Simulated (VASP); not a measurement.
All values below come from HSE06 screened hybrid, VASP's PBE PAW potentials (set 64) (plane waves; VASP 6.6.1).

A VASP calculation is set up with these files.

INCAR:
```
SYSTEM  =  BeGa35N36
NELM  =  50   # most electronic steps
ISIF  =  0
GGA  =  PE   # PBE
PREC  =  Normal
LHFCALC  =  .TRUE.
PRECFOCK  =  Fast
ENCUT  =  400   # plane-wave cut-off (eV)
NELECT  =  290.0
ALGO  =  Normal   # blocked Davidson
LASPH  =  .TRUE.
LCHARG  =  .FALSE.
SIGMA  =  0.05   # width (eV)
ISMEAR  =  0   # Gaussian
LWAVE  =  .FALSE.
LREAL  =  Auto   # projection in real space or not
AEXX  =  0.25
HFSCREEN  =  0.2
EDIFF  =  1E-5
LMAXMIX  =  4   # l cut-off of mixed one-centre charges
NELMIN  =  4
ISYM  =  0
```

**POSCAR**
```
BeGa35N36
1
    4.8683178927    -8.4321738171     0.0000000000
    4.8683178927     8.4321738171     0.0000000000
    0.0000000000     0.0000000000    10.5562839806
Ga N Be
35 36 1
Direct
  0.2222998995   0.1114841845   0.2502922968
  0.1118312275   0.2237542737   0.0000270659
  0.2221528549   0.1112134904   0.7496969344
  0.1155549639   0.2273974535   0.4994602697
  0.2256826608   0.4461667282   0.2563029144
  0.1117914009   0.5546334675   0.0000875738
  0.2275411945   0.4469463240   0.7446172085
  0.1153888445   0.5544120721   0.4995308536
  0.2222896400   0.7773719842   0.2503664160
  0.1109864283   0.8887671442   0.9998188303
  0.2221366384   0.7772163297   0.7497235688
  0.1107970669   0.8885942121   0.4998015095
  0.5551928628   0.1108200000   0.2507593521
  0.4451037581   0.2237046776   0.0000791779
  0.5549545323   0.1105571012   0.7495590117
  0.4449266828   0.2272442025   0.4994450556
  0.5533885757   0.4460139498   0.2564088083
  0.4443209154   0.5554391729   0.9995343031
  0.5524385403   0.4467816879   0.7447376205
  0.5535867523   0.7739753589   0.2563741432
  0.4451181598   0.8879076953   0.0001138622
  0.5525360786   0.7719701699   0.7446620643
  0.4448382794   0.8836036724   0.4994740754
  0.8889062391   0.1108272024   0.2507450917
  0.7776631284   0.2221017420   0.9999562726
  0.8888839875   0.1106684228   0.7495204956
  0.7774946288   0.2218938060   0.4995587069
  0.8887262151   0.4446213106   0.2507506078
  0.7759149555   0.5546184856   0.0001237789
  0.8887584614   0.4445433629   0.7495974537
  0.7718101220   0.5544504513   0.4994771059
  0.8881783746   0.7773670258   0.2503267480
  0.7760237367   0.8879291299   0.0000548323
  0.8880437877   0.7771501630   0.7497831855
  0.7718964541   0.8836587522   0.4994966684
  0.2218211947   0.1105490717   0.4382668989
  0.1117805506   0.2237735318   0.1891220963
  0.2222343223   0.1112651986   0.9386309885
  0.1108097784   0.2217658163   0.6882461078
  0.2370046068   0.4517056926   0.4441677924
  0.1116601328   0.5545931219   0.1891762846
  0.2228511468   0.4447312515   0.9351399131
  0.1107071720   0.5553002855   0.6882700143
  0.2217755906   0.7774963671   0.4383190718
  0.1109531691   0.8887620843   0.1882098096
  0.2222595310   0.7775187390   0.9386458566
  0.1107413878   0.8885140447   0.6886693377
  0.5543711138   0.1101982870   0.4391234747
  0.4451690606   0.2236731983   0.1891618121
  0.5551499475   0.1107935384   0.9385855135
  0.4440906561   0.2216543234   0.6882614382
  0.5475307494   0.4515273165   0.4441862817
  0.4442414927   0.5554006085   0.1866920867
  0.5549920783   0.4446676399   0.9351630083
  0.4441783546   0.5552016429   0.6733316684
  0.5476262810   0.7621448809   0.4441592106
  0.4451325378   0.8879378968   0.1891979079
  0.5550314144   0.7768627715   0.9351327219
  0.4440576333   0.8885887782   0.6882333279
  0.8890406795   0.1102656399   0.4391435903
  0.7776482832   0.2221093819   0.1883850298
  0.8889118662   0.1108399505   0.9385439666
  0.7775567694   0.2219374415   0.6884859572
  0.8889347432   0.4450427136   0.4391434781
  0.7758342218   0.5545450425   0.1892041210
  0.8888561462   0.4446460375   0.9386016204
  0.7776051615   0.5553107162   0.6882409837
  0.8887668850   0.7774758293   0.4382718757
  0.7759923121   0.8879834533   0.1891466003
  0.8884543010   0.7774828228   0.9386811800
  0.7776878315   0.8886638683   0.6882501351
  0.4440128484   0.5550768081   0.5004989747
```

**KPOINTS**
```
Automatic mesh
0
Gamma
1 1 1
0 0 0
```

POTCAR, in this order: Ga N Be (PBE.64 set). Program: vasp_gam. Read from the step before: WAVECAR.

Question: What will the output report for the number of irreducible k-points (NKPTS), largest plane-wave count, FFT grid (NGX, NGY, NGZ)?

Answer: 
| Item | Result |
|---|---|
| number of irreducible k-points (NKPTS) | 1 |
| largest plane-wave count | 7908 |
| FFT grid (NGX, NGY, NGZ) | 48 × 48 × 54 |

The cell is a supercell with a defect, built from GaN (wurtzite): Be_Ga, charge -3. The cell's shape comes from a PBE relaxation. The run is not spin-polarised, so no state with unpaired spins was tried.
